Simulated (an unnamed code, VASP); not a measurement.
# Two plane-wave programs on BeCdO2

```
Be Cd O
1.0
     3.05030    0.00000    0.00000
    -1.52515    2.64164    0.00000
     0.00000    0.00000    5.44214
Be Cd O
1 1 2
Cartesian
  0.0000 1.7611 0.0795
  1.5251 0.8805 2.8392
  0.0000 1.7611 1.6251
  1.5251 0.8805 4.9800
```

The cell was built by a generator and needn't be a form met in nature.

Alike in both runs: task single point; functional HSE06; k mesh 6 × 6 × 2; no spin polarisation.

```csv
,VASP,unnamed code
version,VASP 6.6.1,unnamed code
potentials or method,"VASP PAW PBE potentials, release 64 (Be, Cd, O)","plane waves, PAW"
plane-wave cutoff (eV),520,420
occupations,"gaussian, width 0.01 eV",fixed
valence electrons in the cell,26,34
```

|  | VASP | unnamed code | unnamed code less VASP |
| --- | --- | --- | --- |
| gap on the k mesh at the Fermi level (eV) | 2.25 | 2.26 | +0.020 |
| pressure (GPa) | 1.1 | -0.5 | -1.59 |
| largest component of the traceless stress (GPa) | 1.62 | 1.80 | +0.182 |
| rms of the force components (eV/Å) | 0.041 | 0.088 | +0.0474 |

Atom by atom the forces differ by 0.075 eV/Å (rms over components). The two sets of potentials don't hold the same shells in valence. The unnamed code warned: «stress_exchange_threshold_loose».

Caveats: the k mesh is coarse (spacing up to 0.58 Å⁻¹), so the values aren't converged, least of all with exact exchange; the PAW data sets were made with another functional, which shifts forces and pressure a little (VASP).

How long it took:

|  | VASP | unnamed code |
| --- | --- | --- |
| wall time | not given | 8.7 s |
| run on | 1 core | 4 threads |
| processor | AMD EPYC 7R13 (Zen 3) | Arm Neoverse V2 |
| launch command | `mpirun -np 1 vasp_std > vasp.out` | `dft run input.yaml --threads 4 --pin off --max-ram 3686MiB --backend cpu --events-out ev --progress --plain --runs-dir out` |

Each run was timed once on a shared host, so it is rough. A time includes anything else that the run computed. The unnamed code was a development build. These times show the scale of the cost.
